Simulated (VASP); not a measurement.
CsBr (CsCl type): the cohesive energy from VASP (plane waves, PAW) at several levels of theory. Atoms are spin-polarised in a large box without symmetry, with the spin fixed by Hund's rule, and may not be in the lowest state of each functional; no zero-point energy is added. Spin-orbit coupling is left out; it would lower the free Br atom's energy and so the computed cohesive energies, by an amount that matters beside the smaller errors below.

```tsv
level	cohesive energy (eV/atom)	error against measurement
PBE	2.80	-9.4 %
PBEsol	2.98	-3.6 %
r2SCAN	3.01	-2.5 %
```

Measured: 3.09 eV/atom at 0 K (as given by CRC Handbook of Chemistry and Physics, Standard Thermodynamic Properties of Chemical Substances; atomisation enthalpy at 298 K (3.079) less the gas atoms' H298-H0 (0.064), plus the solid's thermal (0.066) and zero-point (0.011) energy from a Debye model with theta = 118 K fitted to S(298) = 113.1 J/(mol K); atoms in their measured spin-orbit ground levels).

The cell of the PBE run:

```cif
data_BrCs
_chemical_formula_sum 'Cs1 Br1'
_space_group_name_H-M_alt 'Pm-3m'
_space_group_IT_number 221
_space_group_name_Hall '-P 4 2 3'
_cell_length_a 4.39490
_cell_length_b 4.39490
_cell_length_c 4.39490
_cell_angle_alpha 90.000
_cell_angle_beta 90.000
_cell_angle_gamma 90.000
loop_
_atom_site_label
_atom_site_type_symbol
_atom_site_symmetry_multiplicity
_atom_site_Wyckoff_symbol
_atom_site_fract_x
_atom_site_fract_y
_atom_site_fract_z
_atom_site_occupancy
Cs1 Cs 1 a 0.00000 0.00000 0.00000 1
Br1 Br 1 b 0.50000 0.50000 0.50000 1
```

Only levels that ran to the end are used. Left out are those held back, those with too coarse a band path, GW runs whose mesh misses a band edge, hybrids' fits of cells that aren't cubic and levels without matching references; a question may draw on a part of the rest.
